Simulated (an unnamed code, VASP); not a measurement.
# HfTe2 (2H HfTe2 monolayer): VASP beside the unnamed code

Wanted: the spread between two codes on one cell, functional and k mesh. Of the first pair: The structure shown is the start of the unnamed-code relaxation below; VASP solves that cell, so the two are compared at the walk's first step.

Main program and level: unnamed code; plane waves, with VASP 6.6.1 beside it; PBE.

## 1. Set-up

The cell holds 3 atoms: 1 Hf and 2 Te. Cell: a = 3.988 Å, b = 3.988 Å, c = 17.050 Å, α = 90.0°, β = 90.0°, γ = 120.0°. As first built, before any earlier steps moved the atoms or strained the cell (in the runner's words): own sheet built from covalent radii; start for a relaxation. Vacuum lies along c.

Structure file:

```cif
data_structure
_symmetry_space_group_name_H-M 'P 1'
_symmetry_Int_Tables_number 1
_cell_length_a 3.9876
_cell_length_b 3.9876
_cell_length_c 17.0500
_cell_angle_alpha 90.000
_cell_angle_beta 90.000
_cell_angle_gamma 120.000
_cell_volume 234.79
loop_
_atom_site_label
_atom_site_type_symbol
_atom_site_fract_x
_atom_site_fract_y
_atom_site_fract_z
_atom_site_occupancy
Hf1 Hf 0.00000 0.00000 0.50000 1
Te2 Te 0.33333 0.66667 0.61888 1
Te3 Te 0.33333 0.66667 0.38112 1
```

## 2. The unnamed code: relaxation, PBE

The unnamed code runs on its PAW soft_1 files.

The two programs are compared at the cell with which this relaxation starts, whose forces are those of its first step.

The input, input.yaml:

```yaml
crystal:
  lattice:
    - [3.98762, 0.0, 0.0]
    - [-1.99381, 3.45338, 0.0]
    - [0.0, 0.0, 17.05]
  atoms:
    - { symbol: Hf, position: [0.0, 0.0, 0.5] }
    - { symbol: Te, position: [0.33333333, 0.66666667, 0.61888335] }
    - { symbol: Te, position: [0.33333333, 0.66666667, 0.38111665] }
kpoints:
  mp_grid: { grid: [5, 5, 1] }
scf:
  occupations: { method: fermi_dirac, width: 0.05 }
  max_iter: 100
  lower_state_search: "off"
hamiltonian:
  xc: pbe
  pseudopotentials: { kind: paw, paw: { folder: soft_1 } }
relax:
  adjacent_minimum: "off"
  f_tol: 0.05
  max_steps: 40
  cell: { fix: [c, alpha, beta] }
```

The run is started by

```console
$ dft run input.yaml --threads 4 --pin off --max-ram 10240MiB --backend cpu --events-out ev --progress --plain --runs-dir out
```

Numbers of over 12 decimals in the logs are rounded to 6 here.

Log:

```text
Engine: dft, aarch64-unknown-linux-gnu
Pseudopotentials: kind: paw
Pseudopotential: Hf, paw, valence charge 26, recommended cutoff 420 eV (normal), soft_1/Hf.paw
Pseudopotential: Te, paw, valence charge 16, recommended cutoff 420 eV (normal), soft_1/Te.paw
Functional definition: PBE
  parameter kappa = 0.804
  parameter beta = 0.066725
  exchange = pbe_x(kappa = kappa, mu = beta*pi^2/3)
  correlation = pbe_c(beta = beta)
Crystal: 3 atoms, lattice volume = 234.792 Å³
Basis set: ecut = 420 eV, 4653 PW (Γ), exchange–correlation on 54×54×240 points (8 copies of the dense FFT grid, shifted against one another)
Bands: 35, of which v1, the nominal top of the filled ones, is band 29 counted from 1 (28 counted from 0)
Symmetry: 12 space group operations
Space group: P-6m2 (ITA 187), of the structure as read, at distance tolerance 6.2e-5 Å
k-points: 5 of 25 (time reversal used)
Non-local potential: Hf, projectors of the file, l = 0: 3, l = 1: 2, l = 2: 2, l = 3: 3
Non-local potential: Te, projectors of the file, l = 0: 2, l = 1: 2, l = 2: 2, l = 3: 1
PAW form: soft (Blöchl's): semilocal exchange-correlation on the pseudo side does not see the compensation charge
PAW one-centre angular grid: Hf, 590 points (default); XC on 64 Gauss nodes
PAW one-centre angular grid: Te, 590 points (default); XC on 64 Gauss nodes
Initial density: superposition of atomic densities (neutral atoms: chi_scale 0, normalization atom)
Initial wavefunctions: pseudopotential atomic-orbital guess
Functional: x = pbe(κ = 0.804, μ = 0.219515), c = pbe(β = 0.066725)
SCF iter   1: F=—  HF=-29684.478077 eV  |F-HF|=—  |Δ(HF+E_count)|=         —  Δρ=2.16e-2  dr2=2.53e0  ethr=3.10e-3  ⟨swp⟩=8.0  Hψ=754  notcnv=0
preconditioner: auto → Resta (q_TF=auto, 2.161 Å⁻¹)  ε∞=2.5  [insulator: Δε(μ)=0.567 eV  Ē_g=10.666 eV  σ=0.050 eV  W_gap=0.99  n_scr=52 (ndim 8)  ℏωp=13.3 eV  f_vac=0.555  D(μ)=0.04/eV (n_scr^D=0)  ε∞_Penn≈2.5  vacuum switching on, ρ_ref=8.3e-3 e/Å³]
SCF iter   2: F=—  HF=-29684.146397 eV  |F-HF|=—  |Δ(HF+E_count)|=   3.32e-1  Δρ=1.14e-2  dr2=1.30e0  ethr=3.10e-3  ⟨swp⟩=3.0  Hψ=293  notcnv=0  defer=5
preconditioner: auto → LDOS  [insulator: Δε(μ)=0.315 eV  Ē_g=11.063 eV  σ=0.050 eV  W_gap=0.61  n_scr=52 (ndim 8)  ℏωp=13.3 eV  f_vac=0.557  D(μ)=2.37/eV (n_scr^D=6)  ε∞_Penn≈2.4  β→1.0]
SCF iter   3: F=—  HF=-29684.002484 eV  |F-HF|=—  |Δ(HF+E_count)|=   1.44e-1  Δρ=6.67e-3  dr2=3.42e-1  ethr=2.24e-3  ⟨swp⟩=3.6  Hψ=277  notcnv=0  defer=5
SCF iter   4: F=—  HF=-29683.974019 eV  |F-HF|=—  |Δ(HF+E_count)|=   2.85e-2  Δρ=2.72e-3  dr2=4.48e-2  ethr=5.89e-4  ⟨swp⟩=2.6  Hψ=242  notcnv=0  defer=5
SCF iter   5: F=—  HF=-29683.969582 eV  |F-HF|=—  |Δ(HF+E_count)|=   4.44e-3  Δρ=5.67e-4  dr2=1.22e-3  ethr=7.72e-5  ⟨swp⟩=2.0  Hψ=224  notcnv=0  defer=5
SCF iter   6: F=—  HF=-29683.969946 eV  |F-HF|=—  |Δ(HF+E_count)|=   3.64e-4  Δρ=1.66e-4  dr2=1.18e-4  ethr=2.11e-6  ⟨swp⟩=2.4  Hψ=249  notcnv=0  defer=5
SCF iter   7: F=—  HF=-29683.969958 eV  |F-HF|=—  |Δ(HF+E_count)|=   1.23e-5  Δρ=5.30e-5  dr2=1.72e-5  ethr=2.03e-7  ⟨swp⟩=2.0  Hψ=316  notcnv=0  defer=5
SCF iter   8: F=—  HF=-29683.969975 eV  |F-HF|=—  |Δ(HF+E_count)|=   1.64e-5  Δρ=2.05e-5  dr2=8.56e-7  ethr=2.96e-8  ⟨swp⟩=2.0  Hψ=316  notcnv=0  defer=5
SCF iter   9: F=-29683.969976 eV  HF=-29683.969976 eV  |F-HF|=2.80e-8  |Δ(HF+E_count)|=   1.05e-6  Δρ=4.64e-6  dr2=6.90e-8  ethr=1.72e-10  ⟨swp⟩=4.0  Hψ=776  notcnv=0
SCF 1 converged in 9 iterations: F = -29683.969976 eV  dr2 = 6.90e-8
  greatest PAW one-centre occupation: 0.998 electrons in one spin orbital (limit 2), on the Hf atom at site 0 (counted from 0), in its partial waves of l = 0
relax step   1: F+E_penalty+E_count = -29683.96997559 eV  Δ(F+E_penalty+E_count) = +0.000e0 eV  max|allowed force component| = 1.743e0 eV/Å  Δτ_max = 0.0000 Å  P = -2.830 GPa  Ω = 234.792 Å³  fix = [c, alpha, beta]  reactions: c -4.822 GPa  (9 SCF iters, dr2 threshold 1.00e-7 eV, accepted)
[...]
relax step   2: F+E_penalty+E_count = -29684.35274059 eV  Δ(F+E_penalty+E_count) = -3.828e-1 eV  max|allowed force component| = 1.366e-2 eV/Å  Δτ_max = 0.1949 Å  P = -0.298 GPa  Ω = 232.533 Å³  energy of the carried Pulay correction = +1.385e-4 eV  fix = [c, alpha, beta]  reactions: c +0.033 GPa  (8 SCF iters, dr2 threshold 3.00e-7 eV, accepted)
[...]
relax step   3: F+E_penalty+E_count = -29684.36004003 eV  Δ(F+E_penalty+E_count) = -7.299e-3 eV  max|allowed force component| = 4.280e-3 eV/Å  Δτ_max = 0.0110 Å  P = -0.002 GPa  Ω = 227.945 Å³  energy of the carried Pulay correction = +4.271e-4 eV  fix = [c, alpha, beta]  reactions: c +0.010 GPa  (7 SCF iters, dr2 threshold 3.00e-7 eV, accepted)
[...]
relax step   4: F+E_penalty+E_count = -29684.35957197 eV  Δ(F+E_penalty+E_count) = +4.681e-4 eV  max|allowed force component| = 4.437e-3 eV/Å  Δτ_max = 0.0000 Å  P = -0.000 GPa  Ω = 227.945 Å³  fix = [c, alpha, beta]  reactions: c +0.011 GPa  stress off target by 6.15e-3 GPa on what of the cell is left free  SCF on the basis re-selected at this cell (its energy is not comparable with the rows above)  (6 SCF iters)
basis re-selected at this cell: Δ(F+E_penalty+E_count) = +4.681e-4 eV, ΔP = +0.001 GPa vs the last step (what re-selecting the basis moved, of the pressure what is left beyond the Pulay correction that the steps carried, after the strain that the cell walked since its last selection, with what the two solves' SCF thresholds leave and, on support functions, any second-order correction that the steps lacked; it is no m [...]
SCF converged after 6 iterations
Free energy (F): -29684.359572 eV
Harris-Foulkes:  -29684.359572 eV  (|F-HF|=5.46e-11)
Internal energy: -29684.357202 eV  (E = F + TS)
E sigma→0 (E₀):  -29684.358387 eV
Entropy (-TS):   -0.002370 eV (-0.790 meV/atom)
Fermi energy:    0.921194 eV
--- Per-component energies (eV) ---
  E_band       = -1214.738804
  E_kinetic    = 749.302172
  E_local      = -42581.046716  (includes V_loc(G=0)·N_el)
  E_nonlocal   = 192.661642
  E_hartree    = 20866.740527
  E_xc         = -509.222555
  E_vxc        = -455.793896  (∫ρ·V_xc dr)
  E_paw        = -17041.463447  (= ΣΔE_a)
  E_vpaw       = -853.343783  (= ΣTr[D̂ρ^β])
  E_aug_tail   = 0.000254  (compensation charges beyond the density's cutoff)
  E_ewald      = 8638.670920
  E_smearing   = -0.002370  (= −TS)
  E_closure    = -0.000000  (closes the sum)
  Σ components = -29684.359572   (vs F -29684.359572, Δ=0.00e0)
--- Forces (eV/Å), atoms counted from 1 ---
  atom   1  Hf     0.00000000    -0.00000000     0.00000000
  atom   2  Te     0.00000000    -0.00000000     0.00443724
  atom   3  Te     0.00000000    -0.00000000    -0.00443724
  max |Σ_I F_I| component: 1.71e-16 eV/Å
--- Stress (GPa, compression-positive) ---
       -0.006147       0.000000       0.000000
        0.000000      -0.006147      -0.000000
        0.000000      -0.000000       0.011499
  P = ⅓ Tr σ = -0.0003 GPa (-0.003 kbar)
--- Relaxed structure (3 steps of the walk, 3 accepted, 1 SCFs on fresh bases) ---
  F+E_penalty+E_count = -29684.35957197 eV   max|allowed force component| = 4.437e-3 eV/Å   (the final SCF, on the basis selected at the relaxed cell)
  cell:  # Å, volume = 227.9446 Å³
    - [3.929046, 2.1676678015013038e-18, 0]
    - [-1.964523, 3.402654, 0]
    - [0, 0, 17.05]
  atoms:
    - { symbol: Hf, position: [3.7007434429898756e-17, 3.289549685743081e-17, 0.5] }
    - { symbol: Te, position: [0.333333, 0.666667, 0.608093] }
    - { symbol: Te, position: [0.333333, 0.666667, 0.391907] }
```

Wall time 4.2 s (4 threads of Arm Neoverse V1, shared host); peak memory 0.55 GiB.

Reading the cycles: dr2 is the Hartree energy of the density residual (eV), the measure of convergence; HF is the Harris–Foulkes estimate of the energy, which meets the free energy F at convergence.

## 3. VASP: single point, PBE, start cell, pair 1

The same cell, functional, mesh and smearing now go to VASP, with its own data sets.

Lines of VASP's logs that name or quote its potential files are left out.

The input, INCAR:

```
SYSTEM = HfTe2
PREC = Accurate
ENCUT = 400
EDIFF = 1E-06
NELM = 120
ISMEAR = -1
SIGMA = 0.05
LREAL = .FALSE.
ALGO = Normal
GGA = PE
NBANDS = 17
LASPH = .TRUE.
LORBIT = 11
LWAVE = .FALSE.
LCHARG = .FALSE.
ISIF = 2
GGA_COMPAT = .FALSE.
EFERMI = MIDGAP
```

The input, POSCAR:

```
HfTe2
1.0
    3.9876200000      0.0000000000      0.0000000000
   -1.9938100000      3.4533800000      0.0000000000
    0.0000000000      0.0000000000     17.0500000000
Hf Te
1 2
Direct
    0.0000000000      0.0000000000      0.5000000000
    0.3333333333      0.6666666667      0.6188833431
    0.3333333333      0.6666666667      0.3811166569
```

The input, KPOINTS:

```
Automatic mesh
0
Gamma
5 5 1
0 0 0
```

PAW data sets: Hf_pv and Te (PBE family, release 64).

The run is started by

```console
$ mpirun -np 1 vasp_std
```

Log:

```text
[banner, memory and clock lines left out]
running    1 mpi-ranks, on    1 nodes
 distrk:  each k-point on    1 cores,    1 groups
 distr:  one band on    1 cores,    1 groups

 POSCAR found type information on POSCAR HfTe
 POSCAR found :  2 types and       3 ions
 LDA part: xc-table for (Slater+PW92), standard interpolation
 POSCAR, INCAR and KPOINTS ok, starting setup
 FFT: planning ... GRIDC
 FFT: planning ... GRID_SOFT
 FFT: planning ... GRID
 WAVECAR not read
 entering main loop
       N       E                     dE             d eps       ncg     rms          rms(c)
DAV:   1     0.697673621255E+02    0.69767E+02   -0.85387E+03   210   0.792E+02
DAV:   2    -0.132188547446E+02   -0.82986E+02   -0.80916E+02   223   0.150E+02
DAV:   3    -0.191476505328E+02   -0.59288E+01   -0.59024E+01   259   0.380E+01
DAV:   4    -0.193226470923E+02   -0.17500E+00   -0.17490E+00   266   0.678E+00
DAV:   5    -0.193243721533E+02   -0.17251E-02   -0.17247E-02   260   0.718E-01    0.301E+01
DAV:   6    -0.180092299693E+02    0.13151E+01   -0.57808E+00   197   0.919E+00    0.260E+01
DAV:   7    -0.181060199394E+02   -0.96790E-01   -0.33619E+00   197   0.721E+00    0.420E+00
DAV:   8    -0.178594180458E+02    0.24660E+00   -0.10926E+00   190   0.386E+00    0.125E+00
DAV:   9    -0.178551789250E+02    0.42391E-02   -0.71601E-02   202   0.132E+00    0.135E+00
DAV:  10    -0.178553150294E+02   -0.13610E-03   -0.57782E-03   217   0.405E-01    0.446E-01
DAV:  11    -0.178551303499E+02    0.18468E-03   -0.48463E-04   228   0.123E-01    0.622E-01
DAV:  12    -0.178548116614E+02    0.31869E-03   -0.10881E-03   215   0.139E-01    0.335E-01
DAV:  13    -0.178548953233E+02   -0.83662E-04   -0.12301E-04   197   0.524E-02    0.982E-02
DAV:  14    -0.178549216392E+02   -0.26316E-04   -0.23229E-05   183   0.188E-02    0.575E-02
DAV:  15    -0.178549840716E+02   -0.62432E-04   -0.49824E-05   190   0.257E-02    0.642E-02
DAV:  16    -0.178550167111E+02   -0.32640E-04   -0.80611E-06   217   0.137E-02    0.331E-02
DAV:  17    -0.178550476148E+02   -0.30904E-04   -0.19557E-06   183   0.616E-03    0.851E-03
DAV:  18    -0.178550848110E+02   -0.37196E-04   -0.87055E-07   182   0.424E-03    0.115E-02
DAV:  19    -0.178551140113E+02   -0.29200E-04   -0.71965E-07   174   0.315E-03    0.298E-03
DAV:  20    -0.178551236140E+02   -0.96027E-05   -0.25710E-07   174   0.187E-03    0.154E-03
DAV:  21    -0.178551251393E+02   -0.15254E-05   -0.46668E-08   131   0.819E-04    0.704E-04
DAV:  22    -0.178551253985E+02   -0.25911E-06   -0.66331E-09   106   0.365E-04
   1 F= -.17855125E+02 E0= -.17849247E+02  d E =-.117575E-01
```

From OUTCAR (step 3):

```text
ion  position               nearest neighbor table
   1  0.000  0.000  0.500-   2 3.07   3 3.07   2 3.07   3 3.07   2 3.07   3 3.07
   2  0.333  0.667  0.619-   1 3.07   1 3.07   1 3.07
   3  0.333  0.667  0.381-   1 3.07   1 3.07   1 3.07

  LATTYP: Found a hexagonal cell.
 ALAT       =     3.9876200000
 C/A-ratio  =     4.2757333949

 Subroutine GETGRP returns: Found 12 space group operations
 (whereof 12 operations were pure point group operations)

The static configuration has the point symmetry D_3h.

 Found      5 irreducible k-points:

   k-points           NKPTS =      5   k-points in BZ     NKDIM =      5   number of bands    NBANDS=     17

   dimension x,y,z NGX =    28 NGY =   28 NGZ =  112
   dimension x,y,z NGXF=    56 NGYF=   56 NGZF=  224

   ENCUT  =  400.0 eV  29.40 Ry    5.42 a.u.   6.50  6.50 27.80*2*pi/ulx,y,z

   NELECT =      22.0000    total number of electrons

 k-points in reciprocal lattice and weights: Automatic mesh
   0.00000000  0.00000000  0.00000000       0.040
   0.20000000  0.00000000  0.00000000       0.240
   0.40000000  0.00000000  0.00000000       0.240
   0.20000000  0.20000000  0.00000000       0.240
   0.40000000  0.20000000  0.00000000       0.240

 average (electrostatic) potential at core
       1 -44.7346       2 -94.7635       3 -94.7635

 E-fermi :  -1.1066

 k-point     1 :       0.0000    0.0000    0.0000
  band No.  band energies     occupation
    ...
      7      -2.3743      2.00000
      8      -1.8286      2.00000
      9      -1.8286      2.00000
     10      -1.1583      1.47571
     11      -1.1583      1.47571
     12      -0.1863      0.00000
     13       1.5868      0.00000
     14       1.5868      0.00000
     15       1.6561      0.00000
     16       1.6561      0.00000
    ...

 k-point     2 :       0.2000    0.0000    0.0000
  band No.  band energies     occupation
    ...
      7      -3.1561      2.00000
      8      -2.6726      2.00000
      9      -1.9977      2.00000
     10      -1.7025      1.99999
     11      -1.6839      1.99998
     12      -0.4701      0.00001
     13       1.1320      0.00000
     14       1.3741      0.00000
     15       1.5338      0.00000
     16       2.1611      0.00000
    ...

 k-point     3 :       0.4000    0.0000    0.0000
  band No.  band energies     occupation
    ...
      7      -4.0122      2.00000
      8      -3.7529      2.00000
      9      -2.3170      2.00000
     10      -2.2127      2.00000
     11      -1.5674      1.99980
     12      -0.9893      0.17496
     13       1.5207      0.00000
     14       1.5525      0.00000
     15       2.1411      0.00000
     16       2.3920      0.00000
    ...

  Total       -2.8072421     -2.8072417     -7.1752385      0.0000000      0.0000000      0.0000000
  in kB      -19.1561367    -19.1561343    -48.9625926      0.0000000      0.0000000      0.0000000
  external PRESSURE =     -29.0916212 kB  Pullay stress =       0.0000000 kB

  energy-cutoff  :      400.00
  volume of cell :      234.79
      direct lattice vectors                 reciprocal lattice vectors
     3.987620000  0.000000000  0.000000000     0.250776152  0.144785688  0.000000000
    -1.993810000  3.453380000  0.000000000     0.000000000  0.289571376  0.000000000
     0.000000000  0.000000000 17.050000000     0.000000000  0.000000000  0.058651026

 POSITION                                       TOTAL-FORCE (eV/Angst)
 -----------------------------------------------------------------------------------
      0.00000      0.00000      8.52500        -0.000000     -0.000000      0.000000
     -0.00000      2.30225     10.55196         0.000000      0.000000     -1.765348
     -0.00000      2.30225      6.49804         0.000000     -0.000000      1.765348
 -----------------------------------------------------------------------------------
    total drift:                                0.000000     -0.000001     -0.000000

  FREE ENERGIE OF THE ION-ELECTRON SYSTEM (eV)
  ---------------------------------------------------
  free  energy   TOTEN  =       -17.8551253985 eV

  energy  without entropy=      -17.8433678743  energy(sigma->0) =      -17.84924664

 total charge
# of ion       s       p       d       tot
------------------------------------------
    1        0.277   6.280   1.327   7.885
    2        1.378   1.968   0.022   3.368
    3        1.378   1.968   0.022   3.368
--------------------------------------------------
tot          3.034  10.216   1.372  14.622

[... 2 further parts left out ...]
```

## 4. Comparison

Known differences besides the potentials themselves: the data sets hold 58 valence electrons in the unnamed code (on its PAW soft_1 files) and 22 in VASP; the cutoff is 420 eV in the unnamed code and 400 eV in VASP. Total energies have different zeros and are not compared.

Forces (eV/Å; atoms numbered as in POSCAR):

| atom | unnamed code x, y, z | VASP x, y, z |
| --- | --- | --- |
| Hf1 | 0.000, 0.000, 0.000 | 0.000, 0.000, 0.000 |
| Te2 | 0.000, 0.000, -1.743 | 0.000, 0.000, -1.765 |
| Te3 | 0.000, 0.000, 1.743 | 0.000, 0.000, 1.765 |

The forces differ by 10 meV/Å r.m.s., which is 1.3 % of the r.m.s. force of 0.832 eV/Å (both taken over all components). Where the cell holds vacuum, a pressure given here is an average over it and none of the material.

## 5. The unnamed code: relaxation, PBE

This run makes the geometry at which the two programs are then compared.

The structure compared here is the end of the unnamed-code relaxation.

This is the run of step 2 again, met here at its other cell.

## 6. VASP: single point, PBE, cell relaxed in part, pair 2

The same cell, functional, mesh and smearing now go to VASP, with its own data sets.

Changes to INCAR since step 3:

```diff
@@ -2,3 +2,3 @@
 PREC = Accurate
-ENCUT = 400
+ENCUT = 500
 EDIFF = 1E-06
```

The input, POSCAR:

```
HfTe2
1.0
    3.9290460252      0.0000000000      0.0000000000
   -1.9645230126      3.4026536705      0.0000000000
    0.0000000000      0.0000000000     17.0500000000
Hf Te
1 2
Direct
    0.0000000000      0.0000000000      0.5000000000
    0.3333333333      0.6666666667      0.6080927843
    0.3333333333      0.6666666667      0.3919072157
```

KPOINTS is that of step 3.

The run is started by

```console
$ mpirun -np 1 vasp_std
```

Log:

```text
[... set-up lines as in an earlier step ...]
 entering main loop
       N       E                     dE             d eps       ncg     rms          rms(c)
DAV:   1     0.842363541380E+02    0.84236E+02   -0.92349E+03   210   0.932E+02
DAV:   2    -0.121240381449E+02   -0.96360E+02   -0.94907E+02   217   0.164E+02
DAV:   3    -0.191305946322E+02   -0.70066E+01   -0.69829E+01   251   0.415E+01
DAV:   4    -0.193263330185E+02   -0.19574E+00   -0.19559E+00   260   0.718E+00
[...]
DAV:  20    -0.182567292855E+02   -0.55708E-05   -0.12186E-07   158   0.143E-03    0.104E-03
DAV:  21    -0.182567307010E+02   -0.14155E-05   -0.33146E-08   133   0.686E-04    0.227E-03
DAV:  22    -0.182567309851E+02   -0.28411E-06   -0.88703E-09   118   0.385E-04
   1 F= -.18256731E+02 E0= -.18255571E+02  d E =-.232035E-02
```

Parts of OUTCAR (step 6):

```text
  Total       -0.1228295     -0.1228295     -0.0625077      0.0000000     -0.0000000      0.0000000
  in kB       -0.8633440     -0.8633440     -0.4393540      0.0000000     -0.0000000      0.0000000
  external PRESSURE =      -0.7220140 kB  Pullay stress =       0.0000000 kB

 POSITION                                       TOTAL-FORCE (eV/Angst)
 -----------------------------------------------------------------------------------
      0.00000      0.00000      8.52500         0.000000      0.000000      0.000000
     -0.00000      2.26844     10.36798        -0.000000      0.000000     -0.014828
     -0.00000      2.26844      6.68202        -0.000000      0.000000      0.014828
 -----------------------------------------------------------------------------------
    total drift:                                0.000000     -0.000000     -0.000000

  FREE ENERGIE OF THE ION-ELECTRON SYSTEM (eV)
  ---------------------------------------------------
  free  energy   TOTEN  =       -18.2567309851 eV

  energy  without entropy=      -18.2544106357  energy(sigma->0) =      -18.25557081

[... 1 part as in an earlier step ...]

[... 2 further parts left out ...]
[key lines of the parts left out:]
E-fermi :  -1.2198
```

[end of part 1 of 2]

[Lines on the potential files, build, host, timing and source positions are cut from VASP's logs without a mark.]

[Logs are printed without paths, hosts, clocks, repeated set-up lines and the standing remarks that a program may print on its own settings, such as how far it seeks lower states.]

[Hosts, paths, dates, database ids (printed as entryN), source tags and the programs' standing remarks are cut or masked in the printed files.]

[VASP runs that did not converge can be left out without a line of their own.]
